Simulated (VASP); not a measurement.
Given:

```xyz
2
Lattice="0.0000 3.1008 3.1008 3.1008 0.0000 3.1008 3.1008 3.1008 0.0000" Properties=species:S:1:pos:R:3 pbc="T T T"
Hg     0.0000     0.0000     0.0000
Se     1.5504     1.5504     1.5504
```

Method: PBE GGA, VASP's PBE PAW potentials (set 64) (plane waves; VASP). Numerical set-up: 520 eV cut-off, 7×7×7 Γ-centred mesh, Gaussian smearing of 0.050 eV, potentials Hg Se_GW.

Q: Give the stress tensor in GPa (positive for a compressed cell).

A: 
```
1.51  0.00  0.00
0.00  1.51  0.00
0.00  0.00  1.51
```
The pressure is its mean diagonal, 1.51 GPa.

The compound is HgSe in the zinc blende structure. The cell was not relaxed at this level. The run is one of a series of settings (ENCUT = 520, POTCAR Hg Se_GW (PBE.64 set) against the base run), some of them coarse on purpose.
